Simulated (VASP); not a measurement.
HgTe (space group P3_221): computed properties

All values below come from r2SCAN meta-GGA, VASP's PBE PAW potentials (set 64) (plane waves; VASP).

| Property | Value |
|---|---|
| space group | P3_221 (154) |
| cell | a = b = 4.703 Å, c = 10.400 Å, α = β = 90.00°, γ = 120.00° |
| volume per atom | 33.20 Å³/atom |
| band gap (over mesh and band path) | 1.01 eV |
| smallest direct gap (over mesh and band path) | 1.17 eV |
| band-edge character | indirect, A to Γ |
| density | 8.21 g/cm³ |

```xyz
6
Lattice="4.7027 0.0000 0.0000 -2.3514 4.0727 0.0000 0.0000 0.0000 10.4003" Properties=species:S:1:pos:R:3 pbc="T T T"
Hg     1.6435     2.8467     0.0000
Hg     1.4157     0.0000     6.9336
Hg    -0.7078     1.2260     3.4668
Te     1.1935     2.0673     5.2002
Te     2.3156     0.0000     1.7334
Te    -1.1578     2.0054     8.6669
```

Unless said otherwise, spin-orbit coupling is left out, though it shifts the bands of the heavy elements here.

The structure comes from a computed database's HgTe entry (P3_221); how it stands against other phases isn't given here. It was relaxed first. Symmetry was kept, so distortions that lower it aren't found.
